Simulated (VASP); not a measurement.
All values below come from PBE GGA, VASP's PBE PAW potentials (set 64) (plane waves; VASP).

A VASP calculation is set up with these files.

**KPOINTS**
```
Automatic mesh
0
Gamma
3 3 1
0 0 0
```

**POSCAR**
```
Sn in layer 3 of a Ge(100) film
1.0
  8.1458700000   0.0000000000   0.0000000000
  0.0000000000   8.1458700000   0.0000000000
  0.0000000000   0.0000000000  31.3220000000
Ge Sn H
43 1 16
Direct
  0.0005194672   0.0001426840   0.2694408193
  0.2487902922   0.0003633920   0.3147909876
  0.2497053233   0.2485042140   0.3612036891
  0.0002153586   0.2498363787   0.4072782257
  0.9999943887   0.0000610582   0.4533034288
  0.2492902858   0.9999587266   0.4994525289
  0.2511533470   0.2518235883   0.5449067283
  0.9998764861   0.2590878715   0.5900370784
  0.2645695091   0.0000207602   0.6876016845
  0.2547253871   0.2536666193   0.7306195637
  0.0008126612   0.5001812043   0.2715547444
  0.2508881718   0.5004186468   0.3161675349
  0.2496237002   0.7521926212   0.3612008523
  0.0000574981   0.7502764245   0.4072923842
  0.9998726934   0.4999116553   0.4532866044
  0.2522097487   0.4999577594   0.4984292303
  0.2510719302   0.7480082114   0.5448945135
  0.9998063074   0.7409636190   0.5900116805
  0.9997735055   0.4999972339   0.6379016669
  0.2503693466   0.4999621675   0.6839365521
  0.2547806319   0.7461046147   0.7306223721
  0.5008203664   0.0002319782   0.2707553278
  0.7524152486   0.0002831904   0.3149021579
  0.7510708604   0.2484617593   0.3612088759
  0.5003213726   0.2482536276   0.4068520872
  0.4999358492   0.0000525072   0.4535106438
  0.7504012329   0.0000806713   0.4994388486
  0.7487645874   0.2518553429   0.5449388273
  0.4999875785   0.2503555675   0.5917117125
  0.5000625368   0.0000276254   0.6379045390
  0.7348429601   0.9998852692   0.6876679562
  0.7449265143   0.2538144295   0.7306944141
  0.5008276867   0.5003857189   0.2715249915
  0.7508729417   0.5002929466   0.3161212131
  0.7511533426   0.7520008669   0.3611693569
  0.5003705963   0.7517869138   0.4068525625
  0.4997985783   0.4998809604   0.4518283578
  0.7472687669   0.5000656690   0.4984654403
  0.7486647218   0.7482596294   0.5449247465
  0.4998973490   0.7496314966   0.5916552586
  0.4998761990   0.4999188626   0.6378008778
  0.7493090493   0.4999284810   0.6840193574
  0.7448693185   0.7459589418   0.7307156253
  0.9997536670   0.9999954797   0.6398556110
  0.0001093675   0.1515442642   0.2394937175
  0.0001142297   0.8483754303   0.2396012067
  0.3975879425   0.2669333233   0.7631341621
  0.0976642698   0.2487139100   0.7586503501
  0.0001050417   0.6503380461   0.2411633499
  0.0001433890   0.3496123152   0.2412471311
  0.3976307968   0.7328336795   0.7631680094
  0.0977383386   0.7510690782   0.7586733055
  0.5002266629   0.1510309838   0.2405229480
  0.5002017228   0.8493822218   0.2406422816
  0.9018654582   0.2487205882   0.7587626234
  0.6019376245   0.2669939076   0.7632231582
  0.5001196003   0.6508020208   0.2412060175
  0.5001018101   0.3496649935   0.2412972492
  0.9018723612   0.7509470767   0.7587807803
  0.6019470203   0.7326457749   0.7632590507
```

INCAR:
```
# general
SYSTEM  = Sn in layer 3 of a Ge(100) film
PREC    = Normal
ENCUT   = 450   # plane-wave cut-off (eV)
LREAL   = Auto
LASPH   = .True.   # aspherical one-centre terms
SYMPREC = 1E-4

# electronic loop
EDIFF   = 1E-5
NELM    = 100
NELMIN  = 4
ALGO    = Normal   # blocked Davidson
LMAXMIX = 4   # l cut-off of mixed one-centre charges

# smearing
ISMEAR  = 0
SIGMA   = 0.05   # width (eV)

# functional
GGA     = PE

# ions
IBRION  = 2   # conjugate gradients
NSW     = 120   # most ionic steps
ISIF    = 2
EDIFFG  = -0.03   # ionic stop

# output
LWAVE   = .True.
LCHARG  = .False.

# other
LDIPOL  = .True.
IDIPOL  = 3
DIPOL   = 0.5 0.5 0.5
```

POTCAR, in this order: Ge Sn H (PBE.64 set). Program: vasp_std.

The resulting files:

File OSZICAR:
```
       N       E                     dE             d eps       ncg     rms          rms(c)
DAV:   1     0.947222829487E+03    0.94722E+03   -0.58583E+04  1270   0.101E+03
DAV:   2    -0.128907507105E+03   -0.10761E+04   -0.10342E+04  1647   0.181E+02
DAV:   3    -0.246610044632E+03   -0.11770E+03   -0.11596E+03  1548   0.644E+01
DAV:   4    -0.250963626167E+03   -0.43536E+01   -0.43191E+01  1668   0.129E+01
DAV:   5    -0.251100174145E+03   -0.13655E+00   -0.13634E+00  1700   0.218E+00    0.180E+01
DAV:   6    -0.247152427235E+03    0.39477E+01   -0.20824E+00  1684   0.431E+00    0.107E+01
DAV:   7    -0.245605468861E+03    0.15470E+01   -0.84710E+00  1460   0.612E+00    0.202E+00
DAV:   8    -0.245553490354E+03    0.51979E-01   -0.88372E-01  1492   0.235E+00    0.125E+00
DAV:   9    -0.245545662527E+03    0.78278E-02   -0.23627E-01  1500   0.984E-01    0.464E-01
DAV:  10    -0.245550050968E+03   -0.43884E-02   -0.38821E-02  1516   0.491E-01    0.212E-01
DAV:  11    -0.245549685347E+03    0.36562E-03   -0.64317E-03  1532   0.233E-01    0.114E-01
DAV:  12    -0.245549272575E+03    0.41277E-03   -0.39549E-03  1524   0.175E-01    0.742E-02
DAV:  13    -0.245550469670E+03   -0.11971E-02   -0.20839E-03  1444   0.111E-01    0.403E-02
DAV:  14    -0.245552894438E+03   -0.24248E-02   -0.11047E-03  1356   0.637E-02    0.362E-02
DAV:  15    -0.245553900261E+03   -0.10058E-02   -0.12579E-04  1372   0.390E-02    0.150E-02
DAV:  16    -0.245554520995E+03   -0.62073E-03   -0.15528E-04  1460   0.343E-02    0.113E-02
DAV:  17    -0.245554699799E+03   -0.17880E-03   -0.53413E-05  1412   0.163E-02    0.550E-03
DAV:  18    -0.245554906643E+03   -0.20684E-03   -0.30537E-05  1252   0.939E-03    0.368E-03
DAV:  19    -0.245555048649E+03   -0.14201E-03   -0.58304E-06   972   0.487E-03    0.240E-03
DAV:  20    -0.245555219714E+03   -0.17107E-03   -0.11801E-05  1116   0.466E-03    0.143E-03
DAV:  21    -0.245555276516E+03   -0.56802E-04   -0.24743E-06   988   0.252E-03    0.110E-03
DAV:  22    -0.245555319942E+03   -0.43427E-04   -0.20081E-06  1020   0.182E-03    0.434E-04
DAV:  23    -0.245555335165E+03   -0.15223E-04   -0.59726E-07   964   0.102E-03    0.260E-04
DAV:  24    -0.245555342244E+03   -0.70793E-05   -0.33402E-07   916   0.712E-04
   1 F= -.24555534E+03 E0= -.24555534E+03  d E =-.245555E+03
       N       E                     dE             d eps       ncg     rms          rms(c)
DAV:   1    -0.245555696067E+03   -0.36090E-03   -0.13969E-02  1356   0.264E-01    0.399E-02
DAV:   2    -0.245555799800E+03   -0.10373E-03   -0.11614E-03  1540   0.638E-02    0.155E-02
DAV:   3    -0.245555799371E+03    0.42915E-06   -0.22966E-05  1108   0.108E-02    0.956E-03
DAV:   4    -0.245555799484E+03   -0.11235E-06   -0.80288E-06   812   0.726E-03
   2 F= -.24555580E+03 E0= -.24555580E+03  d E =-.457239E-03
       N       E                     dE             d eps       ncg     rms          rms(c)
DAV:   1    -0.245555804570E+03   -0.51984E-05   -0.14385E-04  1340   0.269E-02    0.397E-03
DAV:   2    -0.245555805477E+03   -0.90748E-06   -0.11200E-05   804   0.682E-03    0.194E-03
DAV:   3    -0.245555805485E+03   -0.73642E-08   -0.86469E-07   740   0.224E-03    0.110E-03
DAV:   4    -0.245555805497E+03   -0.12847E-07   -0.27985E-07   740   0.123E-03
   3 F= -.24555581E+03 E0= -.24555581E+03  d E =-.463253E-03
       N       E                     dE             d eps       ncg     rms          rms(c)
DAV:   1    -0.245556037814E+03   -0.23233E-03   -0.85569E-03  1340   0.218E-01    0.279E-02
DAV:   2    -0.245556078054E+03   -0.40240E-04   -0.47921E-04  1572   0.433E-02    0.134E-02
DAV:   3    -0.245556076783E+03    0.12712E-05   -0.11362E-05   924   0.849E-03    0.805E-03
DAV:   4    -0.245556076571E+03    0.21235E-06   -0.60609E-06   748   0.661E-03
   4 F= -.24555608E+03 E0= -.24555608E+03  d E =-.271073E-03
       N       E                     dE             d eps       ncg     rms          rms(c)
DAV:   1    -0.245556087420E+03   -0.10637E-04   -0.35236E-04  1340   0.445E-02    0.595E-03
DAV:   2    -0.245556089047E+03   -0.16270E-05   -0.19952E-05   956   0.927E-03    0.286E-03
DAV:   3    -0.245556089192E+03   -0.14497E-06   -0.18722E-06   740   0.329E-03    0.161E-03
DAV:   4    -0.245556089228E+03   -0.36337E-07   -0.41445E-07   740   0.169E-03
   5 F= -.24555609E+03 E0= -.24555609E+03  d E =-.283731E-03
       N       E                     dE             d eps       ncg     rms          rms(c)
DAV:   1    -0.245556329184E+03   -0.23999E-03   -0.36494E-03  1340   0.145E-01    0.169E-02
DAV:   2    -0.245556340475E+03   -0.11290E-04   -0.14759E-04  1588   0.250E-02    0.921E-03
DAV:   3    -0.245556339638E+03    0.83677E-06   -0.40140E-06   772   0.563E-03    0.527E-03
DAV:   4    -0.245556339384E+03    0.25392E-06   -0.24413E-06   740   0.468E-03
   6 F= -.24555634E+03 E0= -.24555634E+03  d E =-.250156E-03
```

### OUTCAR
```
------------------------ aborting loop because EDIFF is reached ----------------------------------------
  FORCE on cell =-STRESS in cart. coord.  units (eV):
  Direction    XX          YY          ZZ          XY          YZ          ZX
  --------------------------------------------------------------------------------------
  Total       14.3020830     14.3009711      0.4216349     -0.0236727      0.0880768      0.1242181
  in kB       11.0251737     11.0243166      0.3250295     -0.0182488      0.0678966      0.0957571
  external PRESSURE =       7.4581733 kB  Pullay stress =       0.0000000 kB
  volume of cell :     2078.38
      direct lattice vectors                 reciprocal lattice vectors
     8.145870000  0.000000000  0.000000000     0.122761596  0.000000000  0.000000000
     0.000000000  8.145870000  0.000000000     0.000000000  0.122761596  0.000000000
     0.000000000  0.000000000 31.322000000     0.000000000  0.000000000  0.031926441
 POSITION                                       TOTAL-FORCE (eV/Angst)
 -----------------------------------------------------------------------------------
      0.00251      0.00090      8.43781         0.011093     -0.002991     -0.003641
      2.02818      0.00384      9.85816        -0.008567     -0.002820     -0.021486
      2.03362      2.02303     11.31208        -0.003359     -0.001876      0.006812
      0.00073      2.03505     12.75671         0.016030     -0.000708     -0.000027
      8.14534      8.14541     14.19930         0.001738      0.019243     -0.001305
      2.03072      8.14557     15.64399         0.007485      0.003405      0.001294
      2.04578      2.05132     17.06987         0.005330     -0.003512     -0.005290
      8.14524      2.10912     18.48280        -0.007137      0.001770     -0.016947
      2.15898      8.14454     21.53836        -0.005489      0.016100      0.002827
      2.07559      2.06782     22.88460        -0.008625     -0.006217     -0.004157
      0.00766      4.07372      8.50640         0.005699      0.005733      0.004056
      2.04477      4.07655      9.90428         0.003816      0.005195      0.006179
      2.03260      6.12851     11.31288         0.001690     -0.004619     -0.000354
      0.00124      6.11150     12.75698        -0.002073      0.004224     -0.004427
      8.14398      4.07335     14.19815         0.002583     -0.003665      0.010144
      2.05388      4.07184     15.61257        -0.009153     -0.000839      0.011555
      2.04424      6.09399     17.06849         0.014300     -0.011090      0.000309
      8.14547      6.03696     18.48229        -0.006375     -0.004463     -0.004648
      0.00006      4.07291     19.97942        -0.023949      0.001464      0.008457
      2.03986      4.07244     21.42256         0.005769     -0.003442     -0.002609
      2.07533      6.07675     22.88460        -0.009410     -0.002863      0.008987
      4.07915      0.00160      8.47702         0.009166     -0.003338     -0.023692
      6.12848      0.00270      9.86184        -0.008241      0.001432     -0.011430
      6.11859      2.02324     11.31265        -0.008546     -0.001734      0.002019
      4.07587      2.02128     12.74222         0.004756      0.002604      0.000494
      4.07311      8.14555     14.20291        -0.015344      0.006345     -0.003649
      6.11249      0.00070     15.64378        -0.004391     -0.001910     -0.000950
      6.09909      2.05093     17.06919         0.003027     -0.005600      0.009070
      4.07286      2.03952     18.53381        -0.003362      0.002248      0.007557
      4.07193      8.14571     19.98042         0.015914     -0.000221      0.003895
      5.98427      8.14579     21.54057        -0.008020     -0.007278      0.004609
      6.06744      2.06757     22.88690        -0.005259      0.009845      0.002154
      4.07949      4.07620      8.50551         0.008315     -0.003888      0.008118
      6.11768      4.07499      9.90352         0.009827      0.000176     -0.007091
      6.11850      6.12613     11.31250         0.003843      0.003451     -0.001642
      4.07544      6.12435     12.74226         0.004745     -0.000978     -0.000297
      4.07031      4.07260     14.15253        -0.007153     -0.001039     -0.000036
      6.08602      4.07356     15.61484        -0.009085     -0.006291      0.001962
      6.09845      6.09613     17.06944        -0.004867     -0.000230      0.003879
      4.07195      6.10622     18.53292         0.004674      0.000920      0.002436
      4.07268      4.07333     19.97891        -0.008642     -0.011069      0.008323
      6.10203      4.07246     21.42424         0.008015      0.000499      0.002429
      6.06759      6.07718     22.88747         0.001403     -0.000605     -0.001512
      8.14406      8.14565     20.04385         0.004342     -0.000171      0.025753
      0.00060      1.23280      7.49839        -0.002560     -0.001609     -0.017328
      0.00073      6.91210      7.50158        -0.001760      0.005421     -0.013370
      3.23844      2.17633     23.90390         0.004743      0.011885      0.012347
      0.79531      2.02649     23.76175         0.004576      0.002495     -0.006822
      0.00115      5.29768      7.55472         0.002129     -0.001345      0.007615
      0.00156      2.84797      7.55765         0.003103     -0.003068      0.005794
      3.23847      5.96791     23.90440        -0.000782     -0.010222      0.005616
      0.79604      6.11784     23.76211        -0.003853     -0.000926     -0.002810
      4.07528      1.22958      7.53192         0.002540      0.005136     -0.016629
      4.07502      6.91815      7.53408         0.002064     -0.004915     -0.018322
      7.34628      2.02654     23.76522         0.000364      0.002393     -0.003196
      4.90349      2.17677     23.90597        -0.000789      0.009471      0.005267
      4.07435      5.30139      7.55570         0.002664     -0.001323      0.005275
      4.07405      2.84843      7.55855         0.001359      0.003437      0.007281
      7.34650      6.11697     23.76572         0.000355     -0.000535     -0.003317
      4.90385      5.96654     23.90673        -0.000664     -0.007491      0.004466
 -----------------------------------------------------------------------------------
    total drift:                                0.095680     -0.009431     -0.561090
  FREE ENERGIE OF THE ION-ELECTRON SYSTEM (eV)
  ---------------------------------------------------
  free  energy   TOTEN  =      -245.5563393839 eV

  energy  without entropy=     -245.5563393793  energy(sigma->0) =     -245.55633938

 reached required accuracy - stopping structural energy minimisation
```
(Selected blocks of OUTCAR.)

File CONTCAR:
```
Sn in layer 3 of a Ge(100) film
   1.00000000000000
     8.1458700000000004    0.0000000000000000    0.0000000000000000
     0.0000000000000000    8.1458700000000004    0.0000000000000000
     0.0000000000000000    0.0000000000000000   31.3219999999999992
  Ge              Sn              H
    43     1    16
Direct
     0.0003077230384233    0.0001107626214576    0.2693891785982572
     0.2489831358638303    0.0004713516927882    0.3147360186492077
     0.2496507890842759    0.2483500292714624    0.3611543267800957
     0.0000900615356373    0.2498263827513279    0.4072763943772826
     0.9999353229947311    0.9999438819938996    0.4533330572022066
     0.2492938372895117    0.9999629234386207    0.4994567759100472
     0.2511437233786028    0.2518228354682761    0.5449802968025624
     0.9999225930500357    0.2589191827856396    0.5900899150838383
     0.2650400215850099    0.9998366332052446    0.6876430858929039
     0.2548026034022718    0.2538484279236258    0.7306239855788222
     0.0009400212472434    0.5000958825071362    0.2715789507200768
     0.2510189292862245    0.5004443711487094    0.3162085726335213
     0.2495246627554286    0.7523450896289405    0.3611799841681484
     0.0001528374127746    0.7502572551941199    0.4072851231348616
     0.9997682681162436    0.5000507145070743    0.4532964163998152
     0.2521370830866785    0.4998653698466882    0.4984537707444314
     0.2509538407212386    0.7481077806401563    0.5449360523139632
     0.9999505235726721    0.7411065458256956    0.5900736829758816
     0.0000074393179388    0.4999963917878765    0.6378717459736761
     0.2504163488642378    0.4999389979762642    0.6839462210041088
     0.2547705757963958    0.7459918013526772    0.7306237018771231
     0.5007631765871802    0.0001966384601952    0.2706410033392530
     0.7523414512797958    0.0003309980516249    0.3148534457851902
     0.7511276636508003    0.2483759630052964    0.3611727070338592
     0.5003599369690205    0.2481355664468641    0.4068138820848957
     0.5000214560652180    0.9999606947050047    0.4534484926417092
     0.7503784892733627    0.0000857293942023    0.4994503644810386
     0.7487334727472824    0.2517752906963692    0.5449586426188845
     0.4999909064899867    0.2503753022120215    0.5917185392883599
     0.4998766072108047    0.9999797518991990    0.6379038212156291
     0.7346381785598678    0.9999906035296346    0.6877136914638486
     0.7448489228720335    0.2538187969579699    0.7306971420365416
     0.5008044109636339    0.5004009879788084    0.2715505831881420
     0.7510159138346988    0.5002517787256917    0.3161842584332137
     0.7511172106380898    0.7520531043252038    0.3611679711504741
     0.5003076584992272    0.7518352283122028    0.4068151611860593
     0.4996780756826137    0.4999591517612741    0.4518400583348328
     0.7471299950100535    0.5000761268788915    0.4985261167140386
     0.7486552573953735    0.7483708752247978    0.5449666332975187
     0.4998792798331463    0.7496087646054026    0.5916900289971557
     0.4999689727421177    0.5000479938974572    0.6378555738184274
     0.7490952155103214    0.4999415965892991    0.6839996721037291
     0.7448667060520782    0.7460442280281776    0.7307154188115295
     0.9997783887585163    0.9999730035943337    0.6399287876190467
     0.0000731580226597    0.1513404641696922    0.2393967721557052
     0.0000893236002032    0.8485408997377872    0.2394987532233953
     0.3975558941839228    0.2671692239484788    0.7631664117996531
     0.0976330936841140    0.2487749672562483    0.7586280750039853
     0.0001412731336489    0.6503519372503498    0.2411951941546529
     0.0001916732760987    0.3496207727155701    0.2412889529029895
     0.3975593362284792    0.7326304163048515    0.7631825160291129
     0.0977226590916717    0.7510356730718309    0.7586395483677688
     0.5002880939009396    0.1509449876184537    0.2404674831760119
     0.5002564427824522    0.8492834009244469    0.2405363585194161
     0.9018411228853770    0.2487807988461608    0.7587388576134699
     0.6019607522405346    0.2672241231491365    0.7632324552012169
     0.5001731683371804    0.6508075644921015    0.2412267233856839
     0.5001369633759023    0.3496777038950535    0.2413176985781679
     0.9018683775189459    0.7509289807892383    0.7587549915553022
     0.6020039800132628    0.7324622990829676    0.7632569559692554
```

**OUTCAR**
```
 val. band max:       -0.4853905218   @ k =   0.0000   0.0000   0.0000

 cond. band min:      -0.1094321712   @ k =   0.0000   0.0000   0.0000


 Fermi energy:        -0.2973997845

 k-point     1 :       0.0000    0.0000    0.0000
  band No.  band energies     occupation
      1     -12.5176      2.00000
      2     -12.2206      2.00000
      3     -11.7896      2.00000
      4     -11.1702      2.00000
      5     -10.9008      2.00000
      6     -10.8609      2.00000
      7     -10.8099      2.00000
      8     -10.8050      2.00000
      9     -10.7985      2.00000
     10     -10.7716      2.00000
     11     -10.7182      2.00000
     12     -10.7141      2.00000
     13     -10.7131      2.00000
     14     -10.5139      2.00000
     15     -10.3094      2.00000
     16     -10.0932      2.00000
     17     -10.0667      2.00000
     18      -9.4186      2.00000
     19      -9.2607      2.00000
     20      -9.2423      2.00000
     21      -8.9308      2.00000
     22      -8.9268      2.00000
     23      -8.9171      2.00000
     24      -8.9063      2.00000
     25      -8.8880      2.00000
     26      -8.8853      2.00000
     27      -8.8537      2.00000
     28      -8.8268      2.00000
     29      -8.5257      2.00000
     30      -8.3369      2.00000
     31      -7.5539      2.00000
     32      -7.5275      2.00000
     33      -7.4435      2.00000
     34      -7.3931      2.00000
     35      -7.2445      2.00000
     36      -7.2057      2.00000
     37      -7.1386      2.00000
     38      -7.0091      2.00000
     39      -6.9818      2.00000
     40      -6.8624      2.00000
     41      -6.7776      2.00000
     42      -6.0080      2.00000
     43      -5.9593      2.00000
     44      -5.8670      2.00000
     45      -5.8132      2.00000
     46      -5.7707      2.00000
     47      -4.6746      2.00000
     48      -4.6641      2.00000
     49      -4.3710      2.00000
     50      -3.8247      2.00000
     51      -3.8089      2.00000
...
```

Unless said otherwise, spin-orbit coupling is left out, though it shifts the bands of the heavy elements here.

The cell is a thin slab with vacuum, built from Ge (diamond).
